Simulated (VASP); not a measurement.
# Nb3W (Pm-3m) in VASP: notebook

Runs on Nb3W. Level: PBE. Tasks: single point.

Everything below comes from runs of VASP 6.6.1. Logs are shortened: lines on timing, memory, paths and dates and some standing lists are left out, and cuts for length are marked.

## Step 1: The crystal as given

It takes space group Pm-3m (No. 221, cubic). Conventional cell: a = 4.315 Å, b = 4.315 Å, c = 4.315 Å, α = 90.00°, β = 90.00°, γ = 90.00°. Nb (site symmetry 4/mmm) has 2 W at 2.16 Å as nearest neighbours. W (site symmetry m-3m) has 6 Nb at 2.16 Å as nearest neighbours.

The cell was built by a generator and needn't be a form met in nature.

## Step 2: Single point, PBE

Contents of INCAR:

```
SYSTEM = Nb3W
PREC     = Accurate       ! precision mode
ENCUT    = 520            ! plane-wave cutoff, eV
EDIFF    = 1E-6           ! SCF threshold, eV
ISMEAR   = 0              ! smearing method
SIGMA    = 0.1            ! smearing width, eV
LREAL    = .FALSE.        ! projectors in reciprocal space
LASPH    = .TRUE.         ! aspherical terms in the spheres
NELM     = 100            ! most SCF steps
ALGO     = Normal         ! electronic algorithm
ISIF     = 2              ! what is computed and relaxed
LWAVE    = .FALSE.        ! write WAVECAR
LCHARG   = .FALSE.        ! write CHGCAR
GGA      = PE             ! functional
NBANDS   = 34             ! bands
```

Contents of KPOINTS:

```
regular mesh
0
G
  4 4 4
  0 0 0
```

Contents of POSCAR:

```
Nb3W
1.0
    4.3150149470      0.0000000000      0.0000000000
    0.0000000000      4.3150149470      0.0000000000
    0.0000000000      0.0000000000      4.3150149470
Nb W
3 1
Direct
    0.5000000000      0.0000000000      0.0000000000
    0.0000000000      0.5000000000      0.0000000000
    0.0000000000      0.0000000000      0.5000000000
    0.0000000000      0.0000000000      0.0000000000
```

Potentials or basis: VASP PAW PBE potentials, release 64 (Nb_sv, W_sv).

Command:

```console
> cat potpaw_PBE.64/Nb_sv/POTCAR potpaw_PBE.64/W_sv/POTCAR > POTCAR
> mpirun -np 1 vasp_std > vasp.out
```

OUTCAR:

```text
SYSTEM = Nb3W
   PREC = Accurate
   ENCUT = 520
   EDIFF = 1E-6
   ISMEAR = 0
   LREAL = .FALSE.
   LASPH = .TRUE.
   NELM = 100
   ISIF = 2
   GGA = PE

 ion  position               nearest neighbor table
   1  0.500  0.000  0.000-   4 2.16   4 2.16
   2  0.000  0.500  0.000-   4 2.16   4 2.16
   3  0.000  0.000  0.500-   4 2.16   4 2.16
   4  0.000  0.000  0.000-   1 2.16   2 2.16   3 2.16   3 2.16   2 2.16   1 2.16

  LATTYP: Found a simple cubic cell.
 ALAT       =     4.3150149470

  Lattice vectors:

 A1 = (   4.3150149470,   0.0000000000,   0.0000000000)
 A2 = (   0.0000000000,   4.3150149470,   0.0000000000)
 A3 = (   0.0000000000,   0.0000000000,   4.3150149470)

Analysis of symmetry for initial positions (statically):
=====================================================================
 Subroutine PRICEL returns:
 Original cell was already a primitive cell.

 Routine SETGRP: Setting up the symmetry group for a
 simple cubic supercell.

 Subroutine GETGRP returns: Found 48 space group operations
 (whereof 48 operations were pure point group operations)
 out of a pool of 48 trial point group operations.

The static configuration has the point symmetry O_h .

Analysis of symmetry for dynamics (positions and initial velocities):
=====================================================================
 Subroutine PRICEL returns:
 Original cell was already a primitive cell.

 Routine SETGRP: Setting up the symmetry group for a
 simple cubic supercell.

 Subroutine GETGRP returns: Found 48 space group operations
 (whereof 48 operations were pure point group operations)
 out of a pool of 48 trial point group operations.

The dynamic configuration has the point symmetry O_h .

 Subroutine INISYM returns: Found 48 space group operations
 (whereof 48 operations are pure point group operations),
 and found     1 'primitive' translations

----------------------------------------------------------------------------------------

                                     Primitive cell

  volume of cell :      80.3428

  direct lattice vectors                    reciprocal lattice vectors
     4.315014947  0.000000000  0.000000000     0.231748908  0.000000000  0.000000000
     0.000000000  4.315014947  0.000000000     0.000000000  0.231748908  0.000000000
     0.000000000  0.000000000  4.315014947     0.000000000  0.000000000  0.231748908

  length of vectors
     4.315014947  4.315014947  4.315014947     0.231748908  0.231748908  0.231748908

  position of ions in fractional coordinates (direct lattice)
     0.500000000  0.000000000  0.000000000
     0.000000000  0.500000000  0.000000000
     0.000000000  0.000000000  0.500000000
     0.000000000  0.000000000  0.000000000

  ion indices of the primitive-cell ions
   primitive index   ion index
                 1           1
                 2           2
                 3           3
                 4           4

----------------------------------------------------------------------------------------

 KPOINTS: regular mesh

Automatic generation of k-mesh.
 Grid dimensions read from file:
 generate k-points for:    4    4    4

 Generating k-lattice:

  Cartesian coordinates                     Fractional coordinates (reciprocal lattice)
     0.057937227  0.000000000  0.000000000     0.250000000  0.000000000  0.000000000
     0.000000000  0.057937227  0.000000000     0.000000000  0.250000000  0.000000000
     0.000000000  0.000000000  0.057937227     0.000000000  0.000000000  0.250000000

  Length of vectors
     0.057937227  0.057937227  0.057937227

  Shift w.r.t. Gamma in fractional coordinates (k-lattice)
     0.000000000  0.000000000  0.000000000

 Subroutine IBZKPT returns following result:
 ===========================================

 Found     10 irreducible k-points:

 Following reciprocal coordinates:
            Coordinates               Weight
  0.000000  0.000000  0.000000      1.000000
  0.250000  0.000000  0.000000      6.000000
  0.500000  0.000000  0.000000      3.000000
  0.250000  0.250000  0.000000     12.000000
  0.500000  0.250000  0.000000     12.000000
  0.500000  0.500000  0.000000      3.000000
  0.250000  0.250000  0.250000      8.000000
  0.500000  0.250000  0.250000     12.000000
  0.500000  0.500000  0.250000      6.000000
  0.500000  0.500000  0.500000      1.000000
   k-points           NKPTS =     10   k-points in BZ     NKDIM =     10   number of bands    NBANDS=     34
   number of dos      NEDOS =    301   number of ions     NIONS =      4
   total plane-waves  NPLWV =  32768
   dimension x,y,z NGX =    32 NGY =   32 NGZ =   32
   dimension x,y,z NGXF=    64 NGYF=   64 NGZF=   64
   ions per type =               3   1
   NGX,Y,Z   is equivalent  to a cutoff of  12.33, 12.33, 12.33 a.u.
   NGXF,Y,Z  is equivalent  to a cutoff of  24.66, 24.66, 24.66 a.u.
 SYSTEM =  Nb3W
   PREC   = accura    normal or accurate (medium, high low for compatibility)
   ISTART =      0    job   : 0-new  1-cont  2-samecut
   ICHARG =      2    charge: 1-file 2-atom 10-const
   ISPIN  =      1    spin polarized calculation?
   LNONCOLLINEAR =      F non collinear calculations
   LSORBIT =      F    spin-orbit coupling
   LASPH  =      T    aspherical Exc in radial PAW
   ENCUT  =  520.0 eV  38.22 Ry    6.18 a.u.   8.02  8.02  8.02*2*pi/ulx,y,z
   NELM   =    100;   NELMIN=  2; NELMDL= -5     # of ELM steps
   EDIFF  = 0.1E-05   stopping-criterion for ELM
   LREAL  =      F    real-space projection
   EDIFFG = 0.1E-04   stopping-criterion for IOM
   NSW    =      0    number of steps for IOM
   IBRION =     -1    ionic relax: 0-MD 1-quasi-New 2-CG
   NFREE  =      0    steps in history (QN), initial steepest desc. (CG)
   ISIF   =      2    stress and relaxation
   ISYM   =      2    0-nonsym 1-usesym 2-fastsym
   POTIM  = 0.5000    time-step for ionic-motion
   TEBEG  =    0.0;   TEEND  =   0.0 temperature during run
   PSTRESS=    0.0 pullay stress
   NELECT =      53.0000    total number of electrons
   NUPDOWN=      -1.0000    fix difference up-down
   EMIN   =  10.00;   EMAX   =-10.00  energy-range for DOS
   EFERMI =   0.00;   METHOD = LEGACY
   ISMEAR =     0;   SIGMA  =   0.10  broadening in eV -4-tet -1-fermi 0-gaus
   EFERMI_NEDOS =   21; number of points for ismear=-14 and -15
   IALGO  =     38    algorithm
   IMIX   =      4    mixing-type and parameters
     AMIX     =   0.40;   BMIX     =  1.00
     AMIX_MAG =   1.60;   BMIX_MAG =  1.00
  volume/ion in A,a.u.               =      20.09       135.54
  Fermi-wavevector in a.u.,A,eV,Ry     =   1.425119  2.693085 27.632948  2.030964
  Thomas-Fermi vector in A             =   2.545537
   LORBIT       =      0    0 simple, 1 ext, 2 COOP (PROOUT), +10 PAW based schemes
   GGA     = PE    functional components
   LHFCALC =     F    Hartree Fock is set to
   AEXX    =    0.0000 exact exchange contribution
   IVDW    =     0    specifies the selected vdW correction
   LEPSILON=     F    determine dielectric tensor
   LRPA    =     F    only Hartree local field effects (RPA)
 non-spin polarized calculation
 Gauss-broadening in eV      SIGMA  =   0.10
  energy-cutoff  :      520.00
  volume of cell :       80.34
 maximum number of plane-waves:      2176
   NGX = 17   NGY = 17   NGZ = 17

 number of electron      52.9999991 magnetization

 Free energy of the ion-electron system (eV)
  ---------------------------------------------------
  ext. energy  EPLUGINS =         0.00000000
  ---------------------------------------------------
  free energy    TOTEN  =       -28.70602355 eV

  energy without entropy =      -28.69306412  energy(sigma->0) =      -28.69954383

 E-fermi :   8.9904     XC(G=0): -11.4061

 val. band max:        8.9059812838   @ k =   0.5000   0.0000   0.0000
 cond. band min:       9.0469150163   @ k =   0.2500   0.2500   0.0000
 fundamental gap:      0.1409337325
 Fermi energy:         8.9904015739

 k-point     1 :       0.0000    0.0000    0.0000
  band No.  band energies     occupation
      1     -64.7819      2.00000
      2     -45.6935      2.00000
      3     -45.6402      2.00000
      4     -45.6402      2.00000
      5     -30.6776      2.00000
      6     -30.6776      2.00000
[... 26 lines left out ...]
     33      12.9755      0.00000
     34      12.9765      0.00000

 k-point     2 :       0.2500    0.0000    0.0000
  band No.  band energies     occupation
      1     -64.7816      2.00000
      2     -45.7156      2.00000
      3     -45.6678      2.00000
      4     -45.6400      2.00000
      5     -30.6704      2.00000
      6     -30.6704      2.00000
[... 26 lines left out ...]
     33      12.9773      0.00000
     34      14.9844      0.00000

 k-point     3 :       0.5000    0.0000    0.0000
  band No.  band energies     occupation
      1     -64.7812      2.00000
      2     -45.7567      2.00000
      3     -45.6754      2.00000
      4     -45.6398      2.00000
      5     -30.6630      2.00000
      6     -30.6630      2.00000
[... 26 lines left out ...]
     33      12.9794      0.00000
     34      13.2197      0.00000

 k-point     4 :       0.2500    0.2500    0.0000
  band No.  band energies     occupation
      1     -64.7812      2.00000
      2     -45.7212      2.00000
      3     -45.6988      2.00000
      4     -45.6527      2.00000
      5     -30.6631      2.00000
      6     -30.1816      2.00000
[... 26 lines left out ...]
     33      11.9432      0.00000
     34      14.0445      0.00000

 k-point     5 :       0.5000    0.2500    0.0000
  band No.  band energies     occupation
      1     -64.7808      2.00000
      2     -45.7565      2.00000
      3     -45.7103      2.00000
      4     -45.6545      2.00000
      5     -30.6558      2.00000
      6     -30.1711      2.00000
[... 103 lines left out ...]
 k-point     8 :       0.5000    0.2500    0.2500
  band No.  band energies     occupation
      1     -64.7804      2.00000
      2     -45.7562      2.00000
      3     -45.7159      2.00000
      4     -45.6984      2.00000
      5     -30.1667      2.00000
      6     -30.1606      2.00000
[... 26 lines left out ...]
     33      12.2428      0.00000
     34      12.8468      0.00000

 k-point     9 :       0.5000    0.5000    0.2500
  band No.  band energies     occupation
      1     -64.7800      2.00000
      2     -45.7560      2.00000
      3     -45.7560      2.00000
      4     -45.7069      2.00000
      5     -30.1561      2.00000
      6     -29.5791      2.00000
[... 26 lines left out ...]
     33      11.8088      0.00000
     34      12.3013      0.00000

 k-point    10 :       0.5000    0.5000    0.5000
  band No.  band energies     occupation
      1     -64.7796      2.00000
      2     -45.7557      2.00000
      3     -45.7557      2.00000
      4     -45.7557      2.00000
      5     -29.5712      2.00000
      6     -29.5712      2.00000
[... 26 lines left out ...]
     33      11.7324      0.00000
     34      11.7324      0.00000

------------------------ aborting loop because EDIFF is reached ----------------------------------------

  FORCE on cell =-STRESS in cart. coord.  units (eV):
  Direction    XX          YY          ZZ          XY          YZ          ZX
  --------------------------------------------------------------------------------------
  -------------------------------------------------------------------------------------
  Total       35.5630609     35.5630609     35.5630609      0.0000000     -0.0000000     -0.0000000
  in kB      709.1903250    709.1903250    709.1903250      0.0000000     -0.0000000     -0.0000000
  external PRESSURE =     709.1903250 kB  Pullay stress =       0.0000000 kB

 VOLUME and BASIS-vectors are now :
 -----------------------------------------------------------------------------
  energy-cutoff  :      520.00
  volume of cell :       80.34
      direct lattice vectors                 reciprocal lattice vectors
     4.315014947  0.000000000  0.000000000     0.231748908  0.000000000  0.000000000
     0.000000000  4.315014947  0.000000000     0.000000000  0.231748908  0.000000000
     0.000000000  0.000000000  4.315014947     0.000000000  0.000000000  0.231748908

 POSITION                                       TOTAL-FORCE (eV/Angst)
 -----------------------------------------------------------------------------------
      2.15751      0.00000      0.00000         0.000000      0.000000      0.000000
      0.00000      2.15751      0.00000         0.000000      0.000000      0.000000
      0.00000      0.00000      2.15751         0.000000      0.000000      0.000000
      0.00000      0.00000      0.00000         0.000000      0.000000      0.000000
 -----------------------------------------------------------------------------------
    total drift:                                0.000000      0.000000     -0.000000

  FREE ENERGIE OF THE ION-ELECTRON SYSTEM (eV)
  ---------------------------------------------------
  free  energy   TOTEN  =       -28.7060235455 eV

  energy  without entropy=      -28.6930641199  energy(sigma->0) =      -28.69954383
```

Wall time 23 s (1 thread of Intel Xeon Platinum 8488C (Sapphire Rapids), shared host); peak memory 0.18 GiB.

Results:

```yaml
Free_energy: -28.7060 eV
Pressure: 70.9 GPa
Band_gap_on_the_k_mesh: none (metal or under the smearing width)
```

Levels at points of the mesh, in eV from the Fermi level:
| k point | band 24 | band 25 | band 26 | band 27 | band 28 | band 29 |
| --- | --- | --- | --- | --- | --- | --- |
| (0.00, 0.00, 0.00) | -1.76 | -1.76 | 1.73 | 1.73 | 1.73 | 3.83 |
| (0.50, 0.00, 0.00) | -0.67 | -0.67 | -0.25 | -0.08 | 1.04 | 1.36 |
| (0.50, 0.50, 0.00) | -0.72 | -0.56 | -0.56 | 0.41 | 0.62 | 0.86 |
| (0.50, 0.50, 0.50) | -0.72 | -0.72 | -0.72 | 1.79 | 1.79 | 1.88 |

Caveat: the k mesh is coarse (spacing up to 0.36 Å⁻¹), so the values aren't converged; the pressure on the cell as given is tens of GPa.

## Step 3: Single point, PBE

This run uses another cell than the first one, of 15.54 Å³/atom, 0.774 times its volume.

Contents of INCAR:

```
ALGO     = Fast           # electronic algorithm
EDIFF    = 1E-6           # SCF threshold, eV
ENCUT    = 520            # plane-wave cutoff, eV
GGA      = PE             # functional
ISIF     = 2              # what is computed and relaxed
ISMEAR   = 0              # smearing method
LASPH    = True           # aspherical terms in the spheres
LCHARG   = True           # write CHGCAR
LELF     = True           # ELF
LREAL    = False          # projectors in reciprocal space
LVHAR    = True         
LWAVE    = False          # write WAVECAR
NBANDS   = 34             # bands
NELM     = 100            # most SCF steps
PREC     = Accurate       # precision mode
SIGMA    = 0.1            # smearing width, eV
```

Contents of KPOINTS:

```
k-points
0
Gamma
  4 4 4
```

Contents of POSCAR:

```
Nb3W
1.0
    3.9613258784      0.0000000000      0.0000000000
    0.0000000000      3.9613258784      0.0000000000
    0.0000000000      0.0000000000      3.9613258784
Nb W
3 1
Direct
    0.0000000000      0.5000000000      0.5000000000
    0.5000000000      0.0000000000      0.5000000000
    0.5000000000      0.5000000000      0.0000000000
    0.0000000000      0.0000000000      0.0000000000
```

Potentials or basis: VASP PAW PBE potentials, release 64 (Nb_sv, W_sv).

Command:

```console
> cat potpaw_PBE.64/Nb_sv/POTCAR potpaw_PBE.64/W_sv/POTCAR > POTCAR
> mpirun -np 1 vasp_std > vasp.out
```

It took 50 s on 1 thread of Intel Xeon Platinum 8488C (Sapphire Rapids), shared host; peak memory 0.17 GiB.

It converged, with:

```yaml
Free_energy: -40.8883 eV
Pressure: 38.3 GPa
Band_gap_on_the_k_mesh: none (metal or under the smearing width)
```

Levels at points of the mesh, in eV from the Fermi level:
| k point | band 23 | band 24 | band 25 | band 26 | band 27 | band 28 | band 29 | band 30 |
| --- | --- | --- | --- | --- | --- | --- | --- | --- |
| (0.00, 0.00, 0.00) | -4.57 | -0.28 | -0.28 | -0.28 | 3.08 | 3.08 | 4.47 | 4.47 |
| (0.50, 0.00, 0.00) | -1.63 | -1.63 | -1.58 | -1.58 | 0.14 | 0.66 | 1.80 | 1.94 |
| (0.50, 0.50, 0.00) | -1.78 | -1.78 | -1.54 | -1.54 | -1.51 | -1.48 | 0.81 | 1.34 |
| (0.50, 0.50, 0.50) | -0.57 | -0.57 | -0.57 | -0.37 | -0.37 | -0.37 | 1.71 | 1.71 |

Caveat: the k mesh is coarse (spacing up to 0.40 Å⁻¹), so the values aren't converged; the pressure on the cell as given is tens of GPa.
